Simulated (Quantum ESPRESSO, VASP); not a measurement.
An input for Quantum ESPRESSO (LDA (PZ), SSSP 1.1.2 efficiency (PBE) pseudopotentials):

```
&CONTROL
  calculation = 'scf'
  prefix = 'pwscf'
  outdir = './out'
  pseudo_dir = './'
  tprnfor = .true.
  tstress = .true.
/
&SYSTEM
  ibrav = 0
  nat = 2
  ntyp = 2
  ecutwfc = 55
  ecutrho = 440
  occupations = 'smearing'
  smearing = 'gauss'
  degauss = 0.0073499
  input_dft = 'pz'
/
&ELECTRONS
  conv_thr = 1.0d-9
/
ATOMIC_SPECIES
Ce   140.1160  Ce.GGA-PBE-paw-v1.0.UPF
O     15.9990  O.pbe-n-kjpaw_psl.0.1.UPF
CELL_PARAMETERS {angstrom}
   0.0000000000     2.4334770000     2.4334770000
   2.4334770000     0.0000000000     2.4334770000
   2.4334770000     2.4334770000     0.0000000000
ATOMIC_POSITIONS {crystal}
Ce    0.0000000000    0.0000000000    0.0000000000
O     0.5000000000    0.5000000000    0.5000000000
K_POINTS {automatic}
15 15 15  0 0 0
```

**Question.** Translate it to VASP.

**Answer.** One set of files that does it:

INCAR:
```
ALGO = Normal
EDIFF = 1E-6
ENCUT = 400
ISIF = 2
ISMEAR = 0
LASPH = T
LCHARG = F
LMAXMIX = 6
LREAL = F
LWAVE = F
NELM = 100
PREC = Accurate
SIGMA = 0.1
SYSTEM = CeO
```

**POSCAR**
```
CeO
1
    0.0000000000     2.4334770000     2.4334770000
    2.4334770000     0.0000000000     2.4334770000
    2.4334770000     2.4334770000     0.0000000000
Ce O
1 1
Direct
  0.0000000000   0.0000000000   0.0000000000
  0.5000000000   0.5000000000   0.5000000000
```

**KPOINTS**
```
Automatic mesh
0
Gamma
 15 15 15
0 0 0
```

POTCAR, in this order: Ce O (LDA.64 set). Program: vasp_std.

The two runs describe the same crystal, functional and task. Each code takes its own potentials, basis and convergence tests.

Both inputs use the Perdew-Zunger fit of LDA, but the Quantum ESPRESSO one combines it with potentials made for PBE, while VASP's are made for LDA.

The structure comes from a computed database's CeO entry (Fm-3m); how it stands against other phases isn't given here. The cell was not relaxed at this level, and its volume differs by -5.9 % from the start's.
